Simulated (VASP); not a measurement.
A periodic (110) film of SiC (zinc blende) under uniaxial in-plane strain, normal axis and ions relaxed with PBEsol. Gaps from PBEsol in VASP (PAW), over mesh and path in the film cell's folded zone.

| strain (%) | gap (eV) |
|---|---|
| -1 | 1.110 |
| +1 | 1.163 |

### Question
Take the line through the two rows and predict the gap at -2 %.

### Answer
The slope is 0.026 eV per cent, which gives 1.137 + (0.026)(-2) = 1.08 eV. The run gave 0.98 eV, -0.10 eV from the line, because the line runs across a peak. The unstrained gap is 1.23 eV, above both rows: strain of either sign splits band edges that are degenerate in the cubic crystal, and so narrows the gap.

The compound is SiC in the zinc blende structure. The unstrained cell (a = 4.36 Å) met the PBEsol relaxation's threshold at its first step, and the strain is along its 4.36 Å axis.
